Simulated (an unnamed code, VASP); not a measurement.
# PtS2: VASP beside the unnamed code, part 3 of 3

Aim: how closely do two programs agree when they are given the same cell, functional and k mesh? The cell is taken from a series of runs on this material, whose earlier steps may have relaxed, scaled, displaced or heated it; both programs get it as it stands.

VASP 6.6.1 and the unnamed code.

So far: The structure; VASP: zone-centre phonons, PBEsol, pair 1; the unnamed code: zone-centre phonons, PBEsol, pair 1; Side by side; VASP: zone-centre phonons, PBEsol, pair 2; the unnamed code: zone-centre phonons, PBEsol, pair 2.

## (8) the unnamed code: zone-centre phonons, PBEsol, pair 3

Level of this step: the unnamed code beside VASP: Kohn-Sham DFT, plane waves, PBEsol (unnamed code).

Second derivatives magnify differences that forces hide, and they need a tight electronic threshold.

The cell is taken from a series of runs on this material, whose earlier steps may have relaxed, scaled, displaced or heated it; both programs get it as it stands.

Contents of input.yaml:

```yaml
crystal:
  lattice:
    - [3.6772826327, 0.0, 0.0]
    - [-1.8386413163, 3.0621347853, 0.0]
    - [0.0, 0.0, 29.504]
  atoms:
    - { symbol: Pt, position: [0.0, 0.0, 0.3389370933] }
    - { symbol: S, position: [0.3371003396, 0.6742006791, 0.3788202921] }
    - { symbol: S, position: [0.6628996604, 0.3257993209, 0.2990538945] }
  periodic: [true, true, false]
kpoints:
  mp_grid: { grid: [9, 9, 1] }
hamiltonian:
  xc: pbesol
  pseudopotentials: { kind: paw, paw: { folder: soft_1 }, xc_functional: pbe }
scf:
  occupations: { method: fixed }
output:
  eigenvalues: true
phonons:
  method: dfpt
```

Run with:

```console
> dft run input.yaml --threads 4 --pin off --max-ram 16384MiB --backend cpu --events-out ev --progress --plain --runs-dir out
```

Numbers of over 12 decimals in the logs are rounded to 6 here.

The log of the run:

```text
[...]
Crystal: 3 atoms, lattice volume = 332.225 Å³
Basis set: ecut = 420 eV, 6431 PW (Γ), exchange–correlation on 60×60×400 points (8 copies of the dense FFT grid, shifted against one another)
Bands: 19, of which v1, the nominal top of the filled ones, is band 15 counted from 1 (14 counted from 0)
Symmetry: 4 space group operations
[...]
k-point 2: bands = [... 11 lower, -8.2833, -6.9211, -6.6378, -6.2803, -4.6244, -3.5959, -0.2108, 0.2573]
  k-point 24: bands = [... 11 lower, -8.7288, -7.7889, -7.5400, -6.5083, -4.3576, -4.0942, 0.5394, 1.0261]
[...]
ASR residual: 2.960e-4 → 0.000e0 eV/Å²; symmetrization residual: 1.165e-5 eV/Å²
[...]
ASR residual per site (eV/Å²): 2.96e-4 1.81e-4 1.70e-4
  Γ frequencies (cm⁻¹): 0.00 0.00 0.00 288.75 295.93 300.55 310.44 324.34 325.76
[...]
[key lines of the parts left out:]
SCF converged after 11 iterations
Free energy (F): -14156.334330 eV
Fermi energy:    -6.280295 eV
```

Wall time 52 s (4 threads of Arm Neoverse V2, shared host); peak memory 1.1 GiB.

## (9) VASP: zone-centre phonons, PBEsol, pair 3

The same cell, functional and mesh now go to VASP, with its own data sets.

Contents of INCAR:

```
SYSTEM = PtS2
PREC = Accurate
ENCUT = 500
EDIFF = 1E-08
NELM = 120
ISMEAR = 0
SIGMA = 0.01
LREAL = .FALSE.
ALGO = Normal
GGA = PS
NBANDS = 17
LASPH = .TRUE.
LORBIT = 11
LWAVE = .FALSE.
LCHARG = .FALSE.
ISIF = 2
IBRION = 8
GGA_COMPAT = .FALSE.
EFERMI = MIDGAP
NELMDL = -8
KPAR = 2
```

Contents of POSCAR:

```
PtS2
1.0
    3.6772826327      0.0000000000      0.0000000000
   -1.8386413163      3.0621347853      0.0000000000
    0.0000000000      0.0000000000     29.5040000000
Pt S
1 2
Direct
    0.0000000000      0.0000000000      0.3389370933
    0.3371003396      0.6742006791      0.3788202921
    0.6628996604      0.3257993209      0.2990538945
```

Contents of KPOINTS:

```
Automatic mesh
0
Gamma
9 9 1
0 0 0
```

Potentials, in the order of the species: Pt and S (PBE family, release 64).

Run with:

```console
> mpirun -np 2 vasp_std
```

The log of the run:

```text
[... set-up lines as in an earlier step ...]
 entering main loop
       N       E                     dE             d eps       ncg     rms          rms(c)
DAV:   1     0.174148564555E+03    0.17415E+03   -0.68519E+03   850   0.885E+02
DAV:   2     0.293254817292E+01   -0.17122E+03   -0.16235E+03  1388   0.164E+02
DAV:   3    -0.179012052404E+02   -0.20834E+02   -0.20612E+02  1113   0.728E+01
DAV:   4    -0.182773344710E+02   -0.37613E+00   -0.37525E+00  1195   0.117E+01
[...]
DAV:  33    -0.168891865698E+02   -0.14800E-07   -0.64723E-10   919   0.139E-04    0.813E-05
DAV:  34    -0.168891865801E+02   -0.10242E-07    0.12797E-10   964   0.500E-05    0.368E-05
DAV:  35    -0.168891865862E+02   -0.60900E-08    0.19589E-10   940   0.211E-05
   1 F= -.16889187E+02 E0= -.16889187E+02  d E =0.000000E+00
 Linear response reoptimize wavefunctions to high precision
DAV:   1    -0.168891865907E+02   -0.45104E-08    0.20463E-10   899   0.154E-05
DAV:   2    -0.168891865907E+02   -0.45475E-10    0.22086E-10   878   0.365E-06
 Linear response DOF=           6
 Linear response progress:
[...]
RMM:  13    -0.972557461710E-01   -0.15377E-07   -0.36325E-09  1608   0.387E-05    0.274E-06
RMM:  14    -0.972557334847E-01    0.12686E-07    0.42349E-08  1602   0.339E-05    0.211E-06
RMM:  15    -0.972557333056E-01    0.17910E-09    0.31651E-08  1621   0.344E-05    0.920E-07
 first order change of Fermi-energy   0.23789E+00
 force on displaced ion       2 direction 2 :  -0.000  -9.615  -0.180
 Linear response progress:
  Degree of freedom:   6/  6
       N       E                     dE             d eps       ncg     rms          rms(c)
RMM:   1    -0.143198046593E+00   -0.14320E+00   -0.25082E-03  2022   0.197E+00
RMM:   2    -0.140139212279E+00    0.30588E-02   -0.26093E-03  1410   0.328E-01    0.239E-01
RMM:   3    -0.139912536259E+00    0.22668E-03   -0.31468E-04  1453   0.872E-02    0.146E-01
RMM:   4    -0.139828089594E+00    0.84447E-04   -0.10045E-04  1503   0.637E-02    0.275E-02
[...]
RMM:  22    -0.139897407630E+00    0.18531E-09    0.17626E-07  1571   0.330E-05    0.251E-07
RMM:  23    -0.139897407236E+00    0.39320E-09    0.15580E-07  1510   0.327E-05    0.108E-07
RMM:  24    -0.139897407967E+00   -0.73027E-09    0.16215E-07  1513   0.327E-05    0.996E-08
 first order change of Fermi-energy  -0.64817E+00
 force on displaced ion       2 direction 3 :  -0.000  -0.176 -10.938
 Linear response finished
```

From OUTCAR (step 9):

```text
  Total       -2.5688211     -0.7459174     -0.0730470     -0.0000000     -0.0012144     -0.0000000
  in kB      -12.3883148     -3.5972372     -0.3522741     -0.0000000     -0.0058567     -0.0000000
  external PRESSURE =      -5.4459421 kB  Pullay stress =       0.0000000 kB

 POSITION                                       TOTAL-FORCE (eV/Angst)
 -----------------------------------------------------------------------------------
      0.00000      0.00000     10.00000         0.000000      0.000000      0.000000
      0.00000      2.06449     11.17671        -0.000000     -0.000492     -0.018893
      1.83864      0.99764      8.82329         0.000000      0.000492      0.018893
 -----------------------------------------------------------------------------------
    total drift:                               -0.000000      0.000001      0.000001

[... 1 part as in an earlier step ...]

[... 1 further part left out ...]
```

## (10) Side by side

What differs besides the data sets and the points named for the pairs above, as far as they apply: the data sets hold 30 valence electrons in the unnamed code (on its PAW soft_1 files) and 22 in VASP. Total energies have different zeros and are not compared.

Both answers:

```csv
quantity,unnamed code,VASP,difference
optical mode 1 (cm⁻¹),288.8,288.0,+0.27 %
optical mode 2 (cm⁻¹),295.9,296.0,-0.02 %
optical mode 3 (cm⁻¹),300.6,299.9,+0.20 %
optical mode 4 (cm⁻¹),310.4,310.6,-0.05 %
optical mode 5 (cm⁻¹),324.3,325.2,-0.25 %
optical mode 6 (cm⁻¹),325.8,326.3,-0.16 %
```

Modes are paired by rising frequency, not by their patterns, so a pair may set unlike modes beside each other; they are those without the splitting of longitudinal modes. Where the cell holds vacuum, a pressure given here is an average over it and none of the material.

## (11) What came out

| Item | Value |
| --- | --- |
| r.m.s. difference of the optical zone-centre modes, each program's sorted by frequency (zone-centre phonons, PBEsol, pair 1) | 0.49 cm⁻¹ |
| r.m.s. difference of the optical zone-centre modes, each program's sorted by frequency (zone-centre phonons, PBEsol, pair 2) | 0.55 cm⁻¹ |
| r.m.s. difference of the optical zone-centre modes, each program's sorted by frequency (zone-centre phonons, PBEsol, pair 3) | 0.57 cm⁻¹ |

What this shows: The r.m.s. difference of the optical zone-centre modes, each program's sorted by frequency is 0.49 cm⁻¹ (zone-centre phonons, PBEsol, pair 1). The data sets hold unlike numbers of valence electrons (30 in the unnamed code and 22 in VASP), so part of the differences may come from the potentials. 1 further pair of this series is not shown here. How closely two codes agree says nothing of how well the functional describes the real material.

[Lines on the potential files, build, host, timing and source positions are cut from VASP's logs without a mark.]

[Logs are printed without paths, hosts, clocks, repeated set-up lines and the standing remarks that a program may print on its own settings, such as how far it seeks lower states.]

[Hosts, paths, dates, database ids (printed as entryN), source tags and the programs' standing remarks are cut or masked in the printed files.]

[VASP runs that did not converge can be left out without a line of their own.]
